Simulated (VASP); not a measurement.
A convergence study with VASP on Co (hcp): one setting is varied, all else stays as given below, so the limit is that of these other settings. The cell's lengths are 1 % over those of the tabulated start and one atom is moved, so it is off equilibrium.

```xyz
2
Lattice="1.2675 -2.1955 0.0000 1.2675 2.1955 0.0000 0.0000 0.0000 4.1107" Properties=species:S:1:pos:R:3 pbc="T T T"
Co     1.2675     0.7318     1.0277
Co     1.3281    -0.7318     3.0830
```
Starting moments (μB, in the order of the record's atoms Co Co): 1.8 1.8.

The numbers are results of PBE GGA, VASP's PBE PAW potentials (set 64) (plane waves; VASP 6.6.1), not measurements. The tightest run used: 1000 eV cut-off, 18×18×10 Γ-centred mesh, first-order Methfessel-Paxton smearing of 0.10 eV, potentials Co.

```
setting      E (eV/atom)  pressure (GPa)  largest force (eV/Å)  moment (μB)  plane waves
-----------  -----------  --------------  --------------------  -----------  -----------
ENCUT = 150      -2.4119         -588.93                 0.464        0.000          116
ENCUT = 200      -6.5094         -120.80                 0.063        3.209          162
ENCUT = 250      -6.9819          -22.93                 0.112        3.225          218
ENCUT = 300      -7.0218          -10.98                 0.117        3.232          287
ENCUT = 350      -7.0175          -11.05                 0.116        3.232          360
ENCUT = 400      -7.0130          -11.16                 0.117        3.231          428
```

**Question.** These are the cheaper rows. Estimate the results at ENCUT = 1000, and how far the last row shown lies from them.

**Answer.** 
```tsv
quantity	tightest run	last row shown is off by
E (eV/atom)	-7.0117	-0.0012
pressure (GPa)	-10.65	-0.51
largest force (eV/Å)	0.117	0.000
moment (μB)	3.230	0.001
```

Left out are rungs that failed or repeat a setting and relaxations that didn't move; long series are thinned to 24 rows.

The compound is Co in the hcp structure. The cell was not relaxed at this level, it is distorted from the ideal structure.
